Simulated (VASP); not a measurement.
OSZICAR of a VASP run on PtTe$_{2}$ (1T layered):

File OSZICAR:
```
       N       E                     dE             d eps       ncg     rms          rms(c)
DAV:   1     0.103703098682E+03    0.10370E+03   -0.90701E+03  1500   0.117E+03
DAV:   2    -0.114768194897E+02   -0.11518E+03   -0.11262E+03  1934   0.212E+02
DAV:   3    -0.156783373431E+02   -0.42015E+01   -0.41714E+01  1815   0.434E+01
DAV:   4    -0.157354319057E+02   -0.57095E-01   -0.57087E-01  1997   0.538E+00
DAV:   5    -0.157363691484E+02   -0.93724E-03   -0.93724E-03  1857   0.582E-01    0.137E+01
DAV:   6    -0.154238617868E+02    0.31251E+00   -0.28451E+00  1563   0.153E+01    0.904E+00
DAV:   7    -0.152998926761E+02    0.12397E+00   -0.67028E-01  1535   0.840E+00    0.389E+00
DAV:   8    -0.152712150123E+02    0.28678E-01   -0.75804E-02  1591   0.228E+00    0.106E+00
DAV:   9    -0.152686645304E+02    0.25505E-02   -0.99932E-03  1703   0.917E-01    0.506E-01
DAV:  10    -0.152686413983E+02    0.23132E-04   -0.13357E-03  1682   0.263E-01    0.852E-02
DAV:  11    -0.152686056153E+02    0.35783E-04   -0.24730E-04  1724   0.135E-01    0.370E-02
DAV:  12    -0.152686064116E+02   -0.79631E-06   -0.13239E-05  1731   0.274E-02    0.329E-02
DAV:  13    -0.152686052423E+02    0.11694E-05   -0.21499E-06  1177   0.109E-02    0.667E-03
DAV:  14    -0.152686046871E+02    0.55515E-06   -0.24043E-06   983   0.138E-02
   1 F= -.15268605E+02 E0= -.15268900E+02  d E =-.152686E+02
       N       E                     dE             d eps       ncg     rms          rms(c)
DAV:   1    -0.152738401747E+02   -0.52349E-02   -0.12514E-01  1528   0.279E+00    0.410E-01
DAV:   2    -0.152705036840E+02    0.33365E-02   -0.22400E-02  1535   0.148E+00    0.275E-01
DAV:   3    -0.152697398904E+02    0.76379E-03   -0.21023E-03  1619   0.475E-01    0.815E-02
DAV:   4    -0.152695808119E+02    0.15908E-03   -0.73049E-04  1731   0.161E-01    0.610E-02
DAV:   5    -0.152695683623E+02    0.12450E-04   -0.59830E-05  1759   0.673E-02    0.709E-02
DAV:   6    -0.152695691033E+02   -0.74107E-06   -0.32640E-06  1567   0.147E-02
   2 F= -.15269569E+02 E0= -.15269864E+02  d E =-.964416E-03
       N       E                     dE             d eps       ncg     rms          rms(c)
DAV:   1    -0.152736256696E+02   -0.40573E-02   -0.11296E-01  1521   0.264E+00    0.388E-01
DAV:   2    -0.152705925618E+02    0.30331E-02   -0.20556E-02  1528   0.141E+00    0.267E-01
DAV:   3    -0.152698970157E+02    0.69555E-03   -0.19350E-03  1619   0.455E-01    0.783E-02
DAV:   4    -0.152697538876E+02    0.14313E-03   -0.65331E-04  1738   0.153E-01    0.580E-02
DAV:   5    -0.152697424220E+02    0.11466E-04   -0.55816E-05  1759   0.647E-02    0.674E-02
DAV:   6    -0.152697431576E+02   -0.73557E-06   -0.30076E-06  1489   0.143E-02
   3 F= -.15269743E+02 E0= -.15270030E+02  d E =-.113847E-02
       N       E                     dE             d eps       ncg     rms          rms(c)
DAV:   1    -0.152705179557E+02   -0.77553E-03   -0.34915E-02  1542   0.130E+00    0.180E-01
DAV:   2    -0.152702637625E+02    0.25419E-03   -0.10535E-03  1724   0.218E-01    0.724E-02
DAV:   3    -0.152701938903E+02    0.69872E-04   -0.10912E-04  1780   0.755E-02    0.448E-02
DAV:   4    -0.152701752588E+02    0.18631E-04   -0.42762E-05  1796   0.472E-02    0.147E-02
DAV:   5    -0.152701748727E+02    0.38613E-06   -0.44565E-06  1535   0.172E-02
   4 F= -.15270175E+02 E0= -.15270449E+02  d E =-.431715E-03
       N       E                     dE             d eps       ncg     rms          rms(c)
DAV:   1    -0.152706777194E+02   -0.50246E-03   -0.37256E-02  1542   0.134E+00    0.192E-01
DAV:   2    -0.152704055462E+02    0.27217E-03   -0.11256E-03  1724   0.225E-01    0.721E-02
DAV:   3    -0.152703299293E+02    0.75617E-04   -0.11879E-04  1773   0.781E-02    0.445E-02
DAV:   4    -0.152703107020E+02    0.19227E-04   -0.44544E-05  1810   0.481E-02    0.135E-02
DAV:   5    -0.152703103872E+02    0.31479E-06   -0.41605E-06  1535   0.161E-02
   5 F= -.15270310E+02 E0= -.15270569E+02  d E =-.567230E-03
       N       E                     dE             d eps       ncg     rms          rms(c)
DAV:   1    -0.152704240967E+02   -0.11339E-03   -0.14043E-03  1521   0.274E-01    0.288E-02
DAV:   2    -0.152704004104E+02    0.23686E-04   -0.12360E-04  1703   0.102E-01    0.248E-02
DAV:   3    -0.152703956432E+02    0.47672E-05   -0.18388E-05  1577   0.404E-02    0.908E-03
DAV:   4    -0.152703938259E+02    0.18173E-05   -0.46536E-06  1710   0.143E-02    0.495E-03
DAV:   5    -0.152703936287E+02    0.19723E-06   -0.50043E-07   757   0.609E-03
   6 F= -.15270394E+02 E0= -.15270651E+02  d E =-.832415E-04
       N       E                     dE             d eps       ncg     rms          rms(c)
DAV:   1    -0.152707397630E+02   -0.34594E-03   -0.11854E-02  1521   0.793E-01    0.827E-02
DAV:   2    -0.152705429519E+02    0.19681E-03   -0.10454E-03  1710   0.297E-01    0.687E-02
DAV:   3    -0.152705035067E+02    0.39445E-04   -0.15784E-04  1584   0.118E-01    0.267E-02
DAV:   4    -0.152704897786E+02    0.13728E-04   -0.38596E-05  1815   0.410E-02    0.137E-02
DAV:   5    -0.152704885013E+02    0.12773E-05   -0.47045E-06  1668   0.182E-02    0.106E-02
DAV:   6    -0.152704883787E+02    0.12259E-06   -0.45569E-07   778   0.501E-03
   7 F= -.15270488E+02 E0= -.15270741E+02  d E =-.177991E-03
```

Task: Which electronic solver shows in the log?

Result: It is blocked Davidson (ALGO = Normal, or the opening steps of other solvers). The INCAR had ALGO = Normal.

Task: Can the final energy be trusted as converged?

Result: Self-consistency was reached. It stopped with EDIFF = 1E-6, NELM = 100, NSW = 60 and EDIFFG = -0.02 after 7 ionic steps (PBEsol GGA, plane waves, VASP's PBE PAW potentials (set 64)).

The compound is PtTe2 in the 1T layered structure. This run relaxes it. Symmetry was kept, so distortions that lower it aren't found. The start is the result of an earlier pass.
